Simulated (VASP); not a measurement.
# V3RuN (Pm-3m) in VASP: notebook, part 2 of 2

VASP 6.6.1. Earlier steps stand in the parts before.

## 3. Relaxation of cell and atoms, PBE

This run uses another cell than the first one, of 11.77 Å³/atom, 0.982 times its volume.

The input, INCAR:

```
PREC = Accurate
ENCUT = 600
EDIFF = 1E-6
ISMEAR = -1
SIGMA = 0.1
LREAL = False
LASPH = True
NELM = 100
ALGO = Normal
ISIF = 3
LWAVE = False
LCHARG = False
GGA = PE
IBRION = 2
NSW = 60
EDIFFG = -0.01
```

The input, KPOINTS:

```
regular mesh
0
Gamma
  5 5 5
```

The input, POSCAR:

```
V3RuN
1.0
    3.8899709900      0.0000000000      0.0000000000
    0.0000000000      3.8899709900      0.0000000000
    0.0000000000      0.0000000000      3.8899709900
Ru V N
1 3 1
Direct
    0.0000000000      0.0000000000      0.0000000000
    0.0000000000      0.5000000000      0.5000000000
    0.5000000000      0.0000000000      0.5000000000
    0.5000000000      0.5000000000      0.0000000000
    0.5000000000      0.5000000000      0.5000000000
```

Potentials or basis: VASP PAW PBE potentials, release 64 (Ru_pv, V_sv, N).

Command:

```sh
> cat potpaw_PBE.64/Ru_pv/POTCAR potpaw_PBE.64/V_sv/POTCAR potpaw_PBE.64/N/POTCAR > POTCAR
> mpirun -np 1 vasp_std > vasp.out
```

Run time: 33 s. Hardware: 1 thread of Intel Xeon 6975P-C (Granite Rapids), shared host; peak memory 0.19 GiB.

It converged, with:

```
Free energy                            : -47.4657 eV
Relaxed volume                         : 12.01 Å³/atom
Relaxed cell                           : a = 3.916 Å, b = 3.916 Å, c = 3.916 Å, α = 90.00°, β = 90.00°, γ = 90.00°
Space group after relaxing (to 0.05 Å) : Pm-3m (No. 221)
Energy gained by relaxing              : 3.7 meV/atom
Ionic steps                            : 3
Pressure after relaxing                : 0.0 GPa
Band gap on the k mesh                 : none (metal or under the smearing width)
```

Step by step:
```csv
step,energy change (eV),largest force (eV/Å),pressure (GPa),volume (Å³)
1,0.0000,0.0000,5.13,58.86
2,0.0342,0.0000,-7.85,62.13
3,-0.0186,0.0000,-0.04,60.06
```

Final structure:
```xyz
5
Lattice="3.9161 0.0000 0.0000 0.0000 3.9161 0.0000 0.0000 0.0000 3.9161" Properties=species:S:1:pos:R:3 pbc="T T T"
Ru    0.0000    0.0000    0.0000
V     0.0000    1.9580    1.9580
V     1.9580    0.0000    1.9580
V     1.9580    1.9580    0.0000
N     1.9580    1.9580    1.9580
```

Levels at points of the mesh, in eV from the Fermi level:
| k point | band 25 | band 26 | band 27 | band 28 | band 29 | band 30 | band 31 | band 32 | band 33 | band 34 |
| --- | --- | --- | --- | --- | --- | --- | --- | --- | --- | --- |
| (0.00, 0.00, 0.00) | -3.46 | -0.70 | -0.70 | -0.70 | 0.97 | 0.97 | 1.98 | 1.98 | 2.50 | 2.63 |

Caveat: the run has no spin polarisation.

## 4. Single point, PBE

The input, INCAR:

```
SYSTEM = V3RuN
PREC = Accurate ; ENCUT = 520
EDIFF = 1E-6 ; ISMEAR = -1
SIGMA = 0.1 ; LREAL = .FALSE.
LASPH = .TRUE. ; NELM = 100
ALGO = Normal ; ISIF = 2
LWAVE = .FALSE. ; LCHARG = .TRUE.
GGA = PE ; LELF = .TRUE.
LVHAR = .TRUE. ; NBANDS = 37
```

The input, KPOINTS:

```
regular mesh
0
G
  5 5 5
  0 0 0
```

Edit POSCAR of step 3 so:

```diff
@@ -2,5 +2,5 @@
 1.0
-    3.8899709900      0.0000000000      0.0000000000
-    0.0000000000      3.8899709900      0.0000000000
-    0.0000000000      0.0000000000      3.8899709900
+    3.9132646533      0.0000000000      0.0000000000
+    0.0000000000      3.9132646533      0.0000000000
+    0.0000000000      0.0000000000      3.9132646533
 Ru V N
```

Potentials or basis: VASP PAW PBE potentials, release 64 (Ru_pv, V_sv, N).

Command:

```sh
> cat potpaw_PBE.64/Ru_pv/POTCAR potpaw_PBE.64/V_sv/POTCAR potpaw_PBE.64/N/POTCAR > POTCAR
> mpirun -np 1 vasp_std > vasp.out
```

OUTCAR:

```text
SYSTEM = V3RuN
   PREC = Accurate
   ENCUT = 520
   EDIFF = 1E-6
   ISMEAR = -1
   LREAL = .FALSE.
   LASPH = .TRUE.
   NELM = 100
   ISIF = 2
   GGA = PE

 ion  position               nearest neighbor table
   1  0.000  0.000  0.000-   2 2.77   3 2.77   4 2.77   2 2.77   3 2.77   2 2.77   4 2.77   2 2.77
                             3 2.77   4 2.77   3 2.77   4 2.77
   2  0.000  0.500  0.500-   5 1.96   5 1.96   4 2.77   1 2.77   1 2.77   4 2.77   1 2.77   3 2.77
                             1 2.77   3 2.77   4 2.77   3 2.77   4 2.77   3 2.77
   3  0.500  0.000  0.500-   5 1.96   5 1.96   4 2.77   1 2.77   1 2.77   4 2.77   2 2.77   4 2.77
                             2 2.77   4 2.77   1 2.77   2 2.77   1 2.77   2 2.77
   4  0.500  0.500  0.000-   5 1.96   5 1.96   3 2.77   1 2.77   2 2.77   3 2.77   2 2.77   1 2.77
                             3 2.77   3 2.77   1 2.77   2 2.77   2 2.77   1 2.77
   5  0.500  0.500  0.500-   2 1.96   3 1.96   4 1.96   4 1.96   3 1.96   2 1.96

  LATTYP: Found a simple cubic cell.
 ALAT       =     3.9132646533

  Lattice vectors:

 A1 = (   3.9132646533,   0.0000000000,   0.0000000000)
 A2 = (   0.0000000000,   3.9132646533,   0.0000000000)
 A3 = (   0.0000000000,   0.0000000000,   3.9132646533)
[... 170 lines left out ...]
 cond. band min:      10.4589538394   @ k =   0.4000   0.4000   0.4000
 fundamental gap:      0.0417208795
 Fermi energy:        10.4575711732

 k-point     1 :       0.0000    0.0000    0.0000
  band No.  band energies     occupation
      1     -53.9396      2.00000
      2     -53.8088      2.00000
      3     -53.8088      2.00000
      4     -31.7682      2.00000
      5     -31.7682      2.00000
      6     -31.7682      2.00000
[... 389 lines left out ...]
     36      12.7489      0.00000
     37      12.9322      0.00000

------------------------ aborting loop because EDIFF is reached ----------------------------------------

  FORCE on cell =-STRESS in cart. coord.  units (eV):
  Direction    XX          YY          ZZ          XY          YZ          ZX
  --------------------------------------------------------------------------------------
  -------------------------------------------------------------------------------------
  Total        0.2011299      0.2011299      0.2011299      0.0000000      0.0000000     -0.0000000
  in kB        5.3773662      5.3773662      5.3773662      0.0000000      0.0000000     -0.0000000
  external PRESSURE =       5.3773662 kB  Pullay stress =       0.0000000 kB

 VOLUME and BASIS-vectors are now :
 -----------------------------------------------------------------------------
  energy-cutoff  :      520.00
  volume of cell :       59.93
      direct lattice vectors                 reciprocal lattice vectors
     3.913264653  0.000000000  0.000000000     0.255541112  0.000000000  0.000000000
     0.000000000  3.913264653  0.000000000     0.000000000  0.255541112  0.000000000
     0.000000000  0.000000000  3.913264653     0.000000000  0.000000000  0.255541112

 POSITION                                       TOTAL-FORCE (eV/Angst)
 -----------------------------------------------------------------------------------
      0.00000      0.00000      0.00000         0.000000      0.000000      0.000000
      0.00000      1.95663      1.95663         0.000000      0.000000      0.000000
      1.95663      0.00000      1.95663         0.000000      0.000000      0.000000
      1.95663      1.95663      0.00000         0.000000      0.000000      0.000000
      1.95663      1.95663      1.95663         0.000000      0.000000      0.000000
 -----------------------------------------------------------------------------------
    total drift:                                0.000000      0.000000     -0.000000

  FREE ENERGIE OF THE ION-ELECTRON SYSTEM (eV)
  ---------------------------------------------------
  free  energy   TOTEN  =       -47.4647621988 eV

  energy  without entropy=      -47.3015535900  energy(sigma->0) =      -47.38315789
```

stdout:

```text
POSCAR found type information on POSCAR RuV N
 POSCAR found :  3 types and       5 ions
 scaLAPACK will be used
 LDA part: xc-table for (Slater+PW92), standard interpolation
 POSCAR, INCAR and KPOINTS ok, starting setup
 FFT: planning ... GRIDC
 FFT: planning ... GRID_SOFT
 FFT: planning ... GRID
 WAVECAR not read
 entering main loop
```

It took 15 s on 1 thread of Intel Xeon 6975P-C (Granite Rapids), shared host; peak memory 0.17 GiB.

Results:

- Free energy: -47.4648 eV
- Pressure: 0.5 GPa
- Band gap on the k mesh: none (metal or under the smearing width)

Caveat: the run has no spin polarisation.

## 5. The runs side by side

```csv
task,cell,cutoff (eV),gap on the mesh (eV),pressure (GPa)
single point,"Pm-3m, 11.98 Å³/atom",520,none,0.6
relaxation of cell and atoms,relaxed,600,none,0.0
single point,"Pm-3m, 11.99 Å³/atom",520,none,0.5
```

Alike in all rows: level PBE; potentials or basis VASP PAW PBE potentials, release 64 (Ru_pv, V_sv, N); no spin polarisation; k mesh 5 × 5 × 5; smearing fermi-dirac 0.1 eV.

Caveats: the run has no spin polarisation.

Absolute energies hang on the potentials; compare differences alone.
